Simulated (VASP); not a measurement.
# HfMnTeSeS2 in VASP: single point with r2SCAN+D4

Aim: the single point of HfMnTeSeS2 with r2SCAN+D4.

All numbers are computed with VASP 6.6.1; they aren't measurements. Logs are shortened: lines on timing, memory, paths and dates and some standing lists are left out, and cuts for length are marked.

### Step 1. The cell of the first run

The cell holds a slab with vacuum, 6 atoms: a = 3.641 Å, b = 3.641 Å, c = 27.761 Å, α = 90.00°, β = 90.00°, γ = 120.00°.

### Step 2. Single point, r2SCAN+D4, collinear spin, ferromagnetic start

Contents of POSCAR:

```
HfMnTeSeS2
1.0
    3.6411857168      0.0000000000      0.0000000000
   -1.8205928584      3.1533593306      0.0000000000
    0.0000000000      0.0000000000     27.7606815049
S Hf Te Mn Se
2 1 1 1 1
Direct
    0.6666666667      0.3333333333      0.3241995337
    0.3333333333      0.6666666667      0.4275589940
    0.0000000000      0.0000000000      0.3757786178
    0.3333333333      0.6666666667      0.5673743429
    0.6666666667      0.3333333333      0.6280135874
    0.0000000000      0.0000000000      0.6758004663
```

Contents of INCAR.step1:

```
ALGO     = Normal         # electronic algorithm
DIPOL    = 0.5 0.5 0.500
EDIFF    = 1E-5           # SCF threshold, eV
ENCUT    = 440            # plane-wave cutoff, eV
GGA      = PE             # functional
GGA_COMPAT= F            
IDIPOL   = 3            
ISMEAR   = -1             # smearing method
ISPIN    = 2              # spin polarisation
KPAR     = 4            
LASPH    = T              # aspherical terms in the spheres
LCHARG   = F              # write CHGCAR
LDIPOL   = T            
LMAXMIX  = 4              # l up to which the mixer works
LREAL    = F              # projectors in reciprocal space
LWAVE    = T              # write WAVECAR
MAGMOM   = 0 0 0 -0.2 3.38 -0.12 # initial moments
NBANDS   = 36             # bands
NELM     = 200            # most SCF steps
NELMDL   = -8           
PREC     = Accurate       # precision mode
SIGMA    = 0.02585        # smearing width, eV
```

Contents of INCAR.step2:

```
ALGO     = Normal         # electronic algorithm
DIPOL    = 0.5 0.5 0.500
EDIFF    = 1E-6           # SCF threshold, eV
ENCUT    = 440            # plane-wave cutoff, eV
GGA_COMPAT= F            
IDIPOL   = 3            
ISIF     = 2              # what is computed and relaxed
ISMEAR   = -1             # smearing method
ISPIN    = 2              # spin polarisation
ISTART   = 1            
IVDW     = 13             # dispersion correction
LASPH    = T              # aspherical terms in the spheres
LCHARG   = T              # write CHGCAR
LDIPOL   = T            
LELF     = T              # ELF
LMAXMIX  = 4              # l up to which the mixer works
LMIXTAU  = T            
LORBIT   = 11             # projections on sites
LREAL    = F              # projectors in reciprocal space
LVACPOTAV= T            
LVHAR    = T            
LWAVE    = F              # write WAVECAR
MAGMOM   = 0 0 0 -0.2 3.38 -0.12 # initial moments
METAGGA  = R2SCAN         # meta-GGA
NBANDS   = 36             # bands
NELM     = 200            # most SCF steps
PREC     = Accurate       # precision mode
SIGMA    = 0.02585        # smearing width, eV
VDW_A1   = 0.51559235   
VDW_A2   = 5.77342911   
VDW_S6   = 1.0          
VDW_S8   = 0.6018749
```

Contents of KPOINTS:

```
k-points
0
Gamma
  18 18 1
```

Potentials or basis: VASP PAW PBE potentials, release 64 (S, Hf_pv, Te, Mn_pv, Se).

Run with:

```sh
$ cat potpaw_PBE.64/S/POTCAR potpaw_PBE.64/Hf_pv/POTCAR potpaw_PBE.64/Te/POTCAR potpaw_PBE.64/Mn_pv/POTCAR potpaw_PBE.64/Se/POTCAR > POTCAR
$ cp INCAR.step1 INCAR
$ mpirun -np 4 vasp_std > vasp.out
$ cp INCAR.step2 INCAR
$ mpirun -np 4 vasp_std > vasp.out
```

OUTCAR:

```text
EDIFF = 1E-6
   ENCUT = 440
   ISIF = 2
   ISMEAR = -1
   ISPIN = 2
   ISTART = 1
   IVDW = 13
   LASPH = T
   LORBIT = 11
   LREAL = F
   METAGGA = R2SCAN
   NELM = 200
   PREC = Accurate

 ion  position               nearest neighbor table
   1  0.667  0.333  0.324-   3 2.54   3 2.54   3 2.54
   2  0.333  0.667  0.428-   3 2.55   3 2.55   3 2.55
   3  0.000  0.000  0.376-   1 2.54   1 2.54   1 2.54   2 2.55   2 2.55   2 2.55
   4  0.333  0.667  0.567-   5 2.69   5 2.69   5 2.69
   5  0.667  0.333  0.628-   6 2.49   6 2.49   6 2.49   4 2.69   4 2.69   4 2.69
   6  0.000  0.000  0.676-   5 2.49   5 2.49   5 2.49

  LATTYP: Found a hexagonal cell.
 ALAT       =     3.6411857168
 C/A-ratio  =     7.6240773374

  Lattice vectors:

 A1 = (   3.6411857168,   0.0000000000,   0.0000000000)
 A2 = (  -1.8205928584,   3.1533593306,   0.0000000000)
 A3 = (   0.0000000000,   0.0000000000,  27.7606815049)

Analysis of symmetry for initial positions (statically):
=====================================================================
 Subroutine PRICEL returns:
 Original cell was already a primitive cell.

 Routine SETGRP: Setting up the symmetry group for a
 hexagonal supercell.

 Subroutine GETGRP returns: Found  6 space group operations
 (whereof  6 operations were pure point group operations)
 out of a pool of 24 trial point group operations.

The static configuration has the point symmetry C_3v.

Analysis of symmetry for dynamics (positions and initial velocities):
=====================================================================
 Subroutine PRICEL returns:
 Original cell was already a primitive cell.

 Routine SETGRP: Setting up the symmetry group for a
 hexagonal supercell.

 Subroutine GETGRP returns: Found  6 space group operations
 (whereof  6 operations were pure point group operations)
 out of a pool of 24 trial point group operations.

The dynamic configuration has the point symmetry C_3v.

Analysis of structural, dynamic, and magnetic symmetry:
=====================================================================
 Subroutine PRICEL returns:
 Original cell was already a primitive cell.

 Routine SETGRP: Setting up the symmetry group for a
 hexagonal supercell.

 Subroutine GETGRP returns: Found  6 space group operations
 (whereof  6 operations were pure point group operations)
 out of a pool of 24 trial point group operations.

[... 147 lines left out ...]

 number of electron      47.0000009 magnetization      -3.1015458

 dipolmoment           0.000000      0.000000      0.026529 electrons x Angstroem

 Free energy of the ion-electron system (eV)
  ---------------------------------------------------
  ext. energy  EPLUGINS =         0.00000000
  ---------------------------------------------------
  free energy    TOTEN  =      -122.64277569 eV

  energy without entropy =     -122.63924147  energy(sigma->0) =     -122.64100858

 E-fermi :  -0.8203     XC(G=0):  -4.7986

 val. band max:       -0.8239324174   @ k =   0.0556   0.0556   0.0000
 cond. band min:      -0.8061866554   @ k =   0.5000   0.0000   0.0000
 fundamental gap:      0.0177457620
 Fermi energy:        -0.8203021180

 spin component 1

 k-point     1 :       0.0000    0.0000    0.0000
  band No.  band energies     occupation
      1     -48.7750      1.00000
      2     -48.7220      1.00000
      3     -48.7220      1.00000
      4     -34.1835      1.00000
      5     -34.0738      1.00000
      6     -34.0738      1.00000
[... 901 lines left out ...]
     34       5.2922      0.00000
     35       5.4643      0.00000

 [... further k-points ...]

 spin component 2

 k-point     1 :       0.0000    0.0000    0.0000
  band No.  band energies     occupation
      1     -53.5957      1.00000
      2     -53.5957      1.00000
      3     -53.5560      1.00000
      4     -34.1856      1.00000
      5     -34.0746      1.00000
      6     -34.0746      1.00000
[... 901 lines left out ...]
     34       5.1385      0.00000
     35       5.4150      0.00000

 [... further k-points ...]

 [bands above 35 left out]

------------------------ aborting loop because EDIFF is reached ----------------------------------------

  DFT-D4 for vdW energy calculation

  Edisp (eV):   -0.57698

  FORCE on cell =-STRESS in cart. coord.  units (eV):
  Direction    XX          YY          ZZ          XY          YZ          ZX
  --------------------------------------------------------------------------------------
  -------------------------------------------------------------------------------------
  Total      -0.40984    -0.40984    -0.28236     0.00000    -0.00000     0.00000
  in kB      -2.06005    -2.06005    -1.41930     0.00000    -0.00000     0.00000
  external pressure =       -1.85 kB  Pullay stress =        0.00 kB

 VOLUME and BASIS-vectors are now :
 -----------------------------------------------------------------------------
  energy-cutoff  :      440.00
  volume of cell :      318.75
      direct lattice vectors                 reciprocal lattice vectors
     3.641185717  0.000000000  0.000000000     0.274635813  0.158561061  0.000000000
    -1.820592858  3.153359331  0.000000000     0.000000000  0.317122121  0.000000000
     0.000000000  0.000000000 27.760681505     0.000000000  0.000000000  0.036022170

 POSITION                                       TOTAL-FORCE (eV/Angst)
 -----------------------------------------------------------------------------------
      1.82059      1.05112      9.00000         0.000000     -0.000000      0.087147
     -0.00000      2.10224     11.86933         0.000000      0.000000     -0.097440
      0.00000      0.00000     10.43187        -0.000000      0.000000      0.015012
     -0.00000      2.10224     15.75070        -0.000000     -0.000000     -0.032070
      1.82059      1.05112     17.43409         0.000000      0.000000      0.012258
      0.00000      0.00000     18.76068        -0.000000     -0.000000      0.015094
 -----------------------------------------------------------------------------------
    total drift:                                0.000003     -0.000001     -0.017951

  FREE ENERGIE OF THE ION-ELECTRON SYSTEM (eV)
  ---------------------------------------------------
  free  energy   TOTEN  =      -123.2197594796 eV

  energy  without entropy=     -123.2162252553  energy(sigma->0) =     -123.21799237

 vacuum level on the upper side and lower side of the slab         4.687         4.268

 total charge

# of ion       s       p       d       tot
------------------------------------------
    1        1.329   2.463   0.000   3.792
    2        1.330   2.462   0.000   3.792
    3        0.315   6.533   1.395   8.242
    4        1.400   1.983   0.040   3.422
    5        0.313   6.287   4.927  11.527
    6        1.470   2.372   0.034   3.877
--------------------------------------------------
tot          6.157  22.100   6.396  34.652

 magnetization (x)

# of ion       s       p       d       tot
------------------------------------------
    1        0.000   0.000   0.000   0.000
    2        0.000   0.001   0.000   0.001
    3       -0.000   0.000  -0.001  -0.002
    4        0.004   0.237  -0.002   0.239
    5       -0.042  -0.048  -3.390  -3.480
    6       -0.004   0.147  -0.006   0.136
--------------------------------------------------
tot         -0.042   0.337  -3.400  -3.105
```

OSZICAR.step1:

```text
N       E                     dE             d eps       ncg     rms          rms(c)
DAV:   1     0.286547435073E+03    0.28655E+03   -0.20047E+04  6136   0.921E+02
DAV:   2    -0.126611674494E+02   -0.29921E+03   -0.28352E+03  6508   0.237E+02
DAV:   3    -0.425437239416E+02   -0.29883E+02   -0.29421E+02  6764   0.688E+01
[... 48 lines left out ...]
DAV:  52    -0.395611793730E+02   -0.17871E-02   -0.43607E-04  6940   0.712E-02    0.385E-01
DAV:  53    -0.395632730402E+02   -0.20937E-02   -0.42558E-04  6556   0.822E-02    0.221E-01
DAV:  54    -0.395631543013E+02    0.11874E-03   -0.23348E-04  6624   0.779E-02    0.967E-02
DAV:  55    -0.395633319156E+02   -0.17761E-03   -0.55309E-05  6552   0.357E-02    0.887E-02
DAV:  56    -0.395633415774E+02   -0.96618E-05   -0.11208E-05  4472   0.131E-02
   1 F= -.39563342E+02 E0= -.39560396E+02  d E =-.589206E-02  mag=    -2.9566
```

Run time: 36 min. Hardware: 4 MPI ranks of AMD EPYC 7R43 (Zen 3), shared host; peak memory 0.93 GiB.

What came out:

```yaml
Free_energy: -123.2198 eV
Largest_force: 0.097 eV/Å
Net_moment: -3.10 μB per cell
Site_moments: S +0.00; Hf -0.00; Te +0.24; Mn -3.48; Se +0.14 μB
Valence_electrons_inside_the_program's_atomic_spheres: S 3.79; Hf 8.24; Te 3.42; Mn 11.53; Se 3.88
Dispersion_energy_per_atom: -0.096 eV
```

Forces on the atoms (eV/Å):
```
S    0.000  0.000  0.087
S    0.000  0.000 -0.097
Hf   0.000  0.000  0.015
Te   0.000  0.000 -0.032
Mn   0.000  0.000  0.012
Se   0.000  0.000  0.015
```

Caveat: the PAW data sets were made with another functional, which shifts forces and pressure a little; spin-orbit coupling is left out, which moves the levels of the heavy elements; semilocal functionals often make such compounds metallic where correlation or magnetic order opens a gap, which also shifts bond lengths; only a ferromagnetic start was run, and an antiferromagnetic order may lie lower in energy. With open d or f shells a metallic result of r2SCAN can be an artefact of self-interaction; +U or a hybrid may open a gap.
